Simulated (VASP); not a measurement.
Given:

```xyz
3
Lattice="1.9021 -3.2945 0.0000 1.9021 3.2945 0.0000 0.0000 0.0000 6.6444" Properties=species:S:1:pos:R:3 pbc="T T T"
Zr     0.0000     0.0000     0.0000
Se     1.9021     1.0982     1.5802
Se     1.9021    -1.0982     5.0642
```

Method: PBE GGA, VASP's PBE PAW potentials (set 64) (plane waves; VASP). Settings: 480 eV cut-off, 10×10×6 Γ-centred mesh, Gaussian smearing of 0.050 eV, potentials Zr_sv Se.

Without a dispersion term in the relaxation, distances and binding between the weakly bound layers, chains or molecules are unreliable, and so is what depends on them.

Each row applies one change to this cell, which was relaxed at other settings and keeps the small stress of the first row; at a fixed cut-off the stress holds a Pulay part, so it need not integrate to ΔE exactly. Stress is in GPa, positive when the cell is compressed. The ions of the first row were not relaxed again at these settings, and σzz carries numerical scatter as large as its change between neighbouring strains, so its dip at -0.5 % is not a physical trend.

| change | ΔE (meV/atom) | σxx | σyy | σzz | largest shear component, with its sign (GPa) |
|---|---|---|---|---|---|
| none | 0.0 | -0.07 | -0.07 | 0.25 | 0.00 |
| isotropic strain of +0.5 % with the ions relaxed | 0.5 | -0.67 | -0.67 | 0.13 | 0.00 |
| isotropic strain of -0.5 % with the ions relaxed | 0.6 | 0.48 | 0.48 | 0.22 | 0.00 |
| isotropic strain of +1.5 % with the ions relaxed | 4.5 | -1.71 | -1.71 | 0.06 | 0.00 |
| isotropic strain of -1.5 % with the ions relaxed | 5.0 | 1.81 | 1.81 | 0.42 | 0.00 |
| isotropic strain of +2.0 % with the ions relaxed | 7.9 | -2.17 | -2.17 | 0.05 | 0.00 |
| isotropic strain of -2.0 % with the ions relaxed | 9.0 | 2.47 | 2.47 | 0.46 | 0.00 |
| isotropic strain of +2.5 % with the ions relaxed | 12.2 | -2.62 | -2.62 | 0.03 | 0.00 |
| isotropic strain of -2.5 % with the ions relaxed | 14.2 | 3.18 | 3.18 | 0.60 | 0.00 |
| isotropic strain of +3.0 % with the ions relaxed | 17.3 | -3.05 | -3.05 | 0.00 | 0.00 |
| isotropic strain of -3.0 % with the ions relaxed | 20.6 | 3.88 | 3.88 | 0.74 | 0.00 |

Failed runs are left out, and for metals the shear rows, which the mesh's noise covers.

The compound is ZrSe2 in the 1T layered structure.
